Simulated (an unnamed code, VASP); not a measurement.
# InSb (honeycomb InSb monolayer) in two plane-wave programs, part 2 of 2

Wanted: the spread between two codes on one cell, functional and k mesh. Of the first pair: The structure shown is the start of the unnamed-code relaxation below; VASP solves that cell, so the two are compared at the walk's first step.

VASP 6.6.1 and the unnamed code.

So far: Starting point; the unnamed code: relaxation, PBE with D3(BJ); VASP: single point, PBE with D3(BJ), start cell, pair 1.

### 3. VASP: single point, PBE with D3(BJ), start cell, pair 1 (continued)

Level of this step: PBE with D3(BJ); plane waves and PAW (Sb, In_d) (VASP).

Numbers of over 12 decimals in the logs are rounded to 6 here.

Parts of OUTCAR (step 3):

```text
ion  position               nearest neighbor table
   1  0.667  0.333  0.488-   2 2.79   2 2.79   2 2.79
   2  0.333  0.667  0.512-   1 2.79   1 2.79   1 2.79

  LATTYP: Found a hexagonal cell.
 ALAT       =     4.6500000000
 C/A-ratio  =     7.0000000000

 Subroutine GETGRP returns: Found  6 space group operations
 (whereof  6 operations were pure point group operations)

The static configuration has the point symmetry C_3v.

 Found     19 irreducible k-points:

   k-points           NKPTS =     19   k-points in BZ     NKDIM =     19   number of bands    NBANDS=     15

   dimension x,y,z NGX =    30 NGY =   30 NGZ =  216
   dimension x,y,z NGXF=    60 NGYF=   60 NGZF=  432

   ENCUT  =  400.0 eV  29.40 Ry    5.42 a.u.   7.58  7.58 53.08*2*pi/ulx,y,z

   NELECT =      18.0000    total number of electrons

 k-points in reciprocal lattice and weights: Automatic mesh
   0.00000000  0.00000000  0.00000000       0.007
   0.08333333  0.00000000  0.00000000       0.042
   0.16666667  0.00000000  0.00000000       0.042
   0.25000000  0.00000000  0.00000000       0.042
   0.33333333  0.00000000  0.00000000       0.042
   0.41666667  0.00000000  0.00000000       0.042
   0.50000000  0.00000000  0.00000000       0.021
   0.08333333  0.08333333  0.00000000       0.042
   0.16666667  0.08333333  0.00000000       0.083
[...]
0.33333333  0.25000000  0.00000000       0.083
   0.33333333  0.33333333  0.00000000       0.014

 dipolmoment           0.000000      0.000000     -0.070744 electrons x Angstroem

 average (electrostatic) potential at core
       1 -95.5178       2-104.6914

 E-fermi :  -3.3706

 k-point     1 :       0.0000    0.0000    0.0000
  band No.  band energies     occupation
    ...
      5     -17.8418      2.00000
      6     -13.0580      2.00000
      7      -6.0074      2.00000
      8      -3.7691      1.99931
      9      -3.7691      1.99931
     10      -3.0489      0.00321
     11      -0.8572      0.00000
     12       0.3645      0.00000
     13       0.3645      0.00000
     14       0.7187      0.00000
    ...

 k-point     2 :       0.0833    0.0000    0.0000
  band No.  band energies     occupation
    ...
      5     -17.8403      2.00000
      6     -13.0065      2.00000
      7      -6.0880      2.00000
      8      -4.3697      2.00000
      9      -3.8794      1.99992
     10      -2.4118      0.00000
     11      -0.8174      0.00000
     12       0.2541      0.00000
     13       0.5706      0.00000
     14       0.7800      0.00000
    ...

 k-point     3 :       0.1667    0.0000    0.0000
  band No.  band energies     occupation
    ...
      5     -17.8361      2.00000
      6     -12.8561      2.00000
      7      -6.4836      2.00000
      8      -4.8377      2.00000
      9      -4.1440      2.00000
     10      -1.8483      0.00000
     11      -0.7753      0.00000
     12       0.3185      0.00000
     13       0.9606      0.00000
     14       1.1072      0.00000
    ...

 Edisp (eV)   -0.28200

  Total       0.00116     0.00116     0.02148     0.00000     0.00000     0.00000
  in kB       0.00306     0.00306     0.05646     0.00000     0.00000     0.00000
  external pressure =        0.02 kB  Pullay stress =        0.00 kB

  energy-cutoff  :      400.00
  volume of cell :      609.52
      direct lattice vectors                 reciprocal lattice vectors
     4.650000000  0.000000000  0.000000000     0.215053763  0.124161352  0.000000000
    -2.325000000  4.027018000  0.000000000     0.000000000  0.248322704  0.000000000
     0.000000000  0.000000000 32.550000000     0.000000000  0.000000000  0.030721966

 POSITION                                       TOTAL-FORCE (eV/Angst)
 -----------------------------------------------------------------------------------
      2.32500      1.34234     15.90000         0.000000     -0.000000     -0.052982
      0.00000      2.68468     16.65000        -0.000000      0.000000      0.052982
 -----------------------------------------------------------------------------------
    total drift:                                0.000000      0.000174      0.000119

  FREE ENERGIE OF THE ION-ELECTRON SYSTEM (eV)
  ---------------------------------------------------
  free  energy   TOTEN  =        -6.4762027455 eV

  energy  without entropy=       -6.4761833482  energy(sigma->0) =       -6.47619305

 vacuum level on the upper side and lower side of the slab         0.709         1.392

 total charge
# of ion       s       p       d       tot
------------------------------------------
    1        1.166   1.268   0.015   2.450
    2        0.928   0.608   9.853  11.388
--------------------------------------------------
tot          2.094   1.876   9.868  13.838

[... 3 further parts left out ...]
```

### 4. Side by side

Known differences besides the potentials themselves: the unnamed code cuts the interaction across the vacuum, VASP repeats the sheet with a dipole correction (LDIPOL); the data sets hold 28 valence electrons in the unnamed code (on its default PAW (the set named soft_2) files) and 18 in VASP; the cutoff is 420 eV in the unnamed code and 400 eV in VASP. Total energies have different zeros and are not compared.

Forces (eV/Å; atoms numbered as in POSCAR):

```tsv
atom	unnamed code x, y, z	VASP x, y, z
Sb1	0.000, 0.000, -0.052	0.000, 0.000, -0.053
In2	0.000, 0.000, 0.052	0.000, 0.000, 0.053
```

The forces differ by 0.7 meV/Å r.m.s., which is 2.2 % of the r.m.s. force of 0.031 eV/Å (both taken over all components). Where the cell holds vacuum, a pressure given here is an average over it and none of the material.

### 5. The unnamed code: relaxation, PBE with D3(BJ)

This run makes the geometry at which the two programs are then compared.

The structure compared here is the end of the unnamed-code relaxation.

This is the run of step 2 again, met here at its other cell.

### 6. VASP: single point, PBE with D3(BJ), relaxed cell, pair 2

The same cell, functional, mesh and smearing now go to VASP, with its own data sets.

INCAR reads:

```
SYSTEM = InSb
PREC = Accurate
ENCUT = 400
EDIFF = 1E-06
NELM = 120
ISMEAR = -1
SIGMA = 0.05
LREAL = .FALSE.
ALGO = Normal
GGA = PE
IVDW = 12
NBANDS = 15
LORBIT = 11
LWAVE = .FALSE.
LCHARG = .FALSE.
ISIF = 2
LDIPOL = .TRUE.
IDIPOL = 3
DIPOL = 0.5 0.5 0.5
LVHAR = .TRUE.
LASPH = .TRUE.
GGA_COMPAT = .FALSE.
EFERMI = MIDGAP
NELMDL = -8
```

POSCAR reads:

```
InSb
1.0
    4.6466739480      0.0000000000      0.0000000000
   -2.3233369740      4.0241376821      0.0000000000
    0.0000000000      0.0000000000     32.5500000000
Sb In
1 1
Direct
    0.6666666667      0.3333333333      0.4881054279
    0.3333333334      0.6666666666      0.5118945721
```

KPOINTS reads:

```
Automatic mesh
0
Gamma
12 12 1
0 0 0
```

The projector-augmented-wave data sets are Sb and In_d (PBE family, release 64).

Run with:

```sh
mpirun -np 1 vasp_std
```

Log:

```text
[... set-up lines as in an earlier step ...]
 entering main loop
       N       E                     dE             d eps       ncg     rms          rms(c)
DAV:   1     0.889416462498E+02    0.88942E+02   -0.53750E+03   721   0.620E+02
DAV:   2     0.499255033037E-01   -0.88892E+02   -0.86896E+02   703   0.199E+02
DAV:   3    -0.624907091036E+01   -0.62990E+01   -0.62791E+01   703   0.587E+01
DAV:   4    -0.641660264900E+01   -0.16753E+00   -0.16743E+00   815   0.128E+01
[...]
DAV:  24    -0.619450228416E+01   -0.41410E-05   -0.16846E-07   544   0.129E-03    0.460E-04
DAV:  25    -0.619450365128E+01   -0.13671E-05   -0.34142E-08   558   0.899E-04    0.147E-04
DAV:  26    -0.619450388860E+01   -0.23733E-06   -0.25157E-09   572   0.285E-04
   1 F= -.64768598E+01 E0= -.64768529E+01  d E =-.136932E-04
```

OUTCAR, selected parts (step 6):

```text
 Edisp (eV)   -0.28236

  Total      -0.03693    -0.03693    -0.01674    -0.00000     0.00000     0.00000
  in kB      -0.09722    -0.09722    -0.04407    -0.00000     0.00000     0.00000
  external pressure =       -0.08 kB  Pullay stress =        0.00 kB

 POSITION                                       TOTAL-FORCE (eV/Angst)
 -----------------------------------------------------------------------------------
      2.32334      1.34138     15.88783        -0.000000      0.000000     -0.001477
      0.00000      2.68276     16.66217         0.000000      0.000000      0.001477
 -----------------------------------------------------------------------------------
    total drift:                                0.000000     -0.000000     -0.001255

  FREE ENERGIE OF THE ION-ELECTRON SYSTEM (eV)
  ---------------------------------------------------
  free  energy   TOTEN  =        -6.4768597777 eV

  energy  without entropy=       -6.4768460845  energy(sigma->0) =       -6.47685293

[... 1 part as in an earlier step ...]

[... 2 further parts left out ...]
[key lines of the parts left out:]
E-fermi :  -3.3225
```

### 7. Comparison

What differs besides the data sets and the points named for the pairs above, as far as they apply: the data sets hold 28 valence electrons in the unnamed code (on its default PAW (the set named soft_2) files) and 18 in VASP. Total energies have different zeros and are not compared.

Compared:

```tsv
quantity	unnamed code	VASP	difference
gap on the k mesh (eV)	0.759	0.744	+0.016
```

A gap on the mesh is an upper bound, since the band edges may lie between its points. Where the cell holds vacuum, a pressure given here is an average over it and none of the material.

### 8. Summary of results

| Property | Result |
| --- | --- |
| r.m.s. force difference (single point, PBE with D3(BJ), start cell, pair 1) | 0.67 meV/Å |
| difference in gap on the k mesh (single point, PBE with D3(BJ), relaxed cell, pair 2) | 0.016 eV |

**Reading.** The difference in gap on the k mesh is 0.016 eV (single point, PBE with D3(BJ), relaxed cell, pair 2), within the 0.08 eV picked in this series as the mark of a large difference. The data sets hold unlike numbers of valence electrons (28 in the unnamed code and 18 in VASP), so part of the differences may come from the potentials. Such differences can come from data sets, numerical settings and the points named under the comparisons, not from the functional's error against experiment.

[Lines on the potential files, build, host, timing and source positions are cut from VASP's logs without a mark.]

[Logs are printed without paths, hosts, clocks, repeated set-up lines and the standing remarks that a program may print on its own settings, such as how far it seeks lower states.]

[Hosts, paths, dates, database ids (printed as entryN), source tags and the programs' standing remarks are cut or masked in the printed files.]

[VASP runs that did not converge can be left out without a line of their own.]
